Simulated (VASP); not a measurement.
C (diamond): the PBEsol gap over mesh and path against the volume, with the cell scaled uniformly; PBEsol's own equilibrium is at 5.624 Å³/atom. VASP (PAW), 520 eV cut-off, 14×14×14 Γ-centred mesh, Gaussian smearing of 0.050 eV, potentials C.  Fit the value as a straight line in ln V.

| V (Å³/atom) | PBEsol gap over mesh and path (eV) |
|---|---|
| 4.949 | 4.320 |
| 5.118 | 4.239 |
| 5.286 | 4.163 |
| 5.455 | 4.091 |
| 5.624 | 4.022 |
| 5.793 | 3.956 |

Q: Fit the rows as the text says and predict the value at 5.961.

A: The slope against ln V is -2.31 eV, the volume deformation potential of this gap. The line misses the rows by up to 0.003 and gives 3.888 at 5.961. The run gave 3.893, +0.005 from the line.

Left out are failed runs and those whose mesh is unfit for this quantity.

The compound is C in the diamond structure.
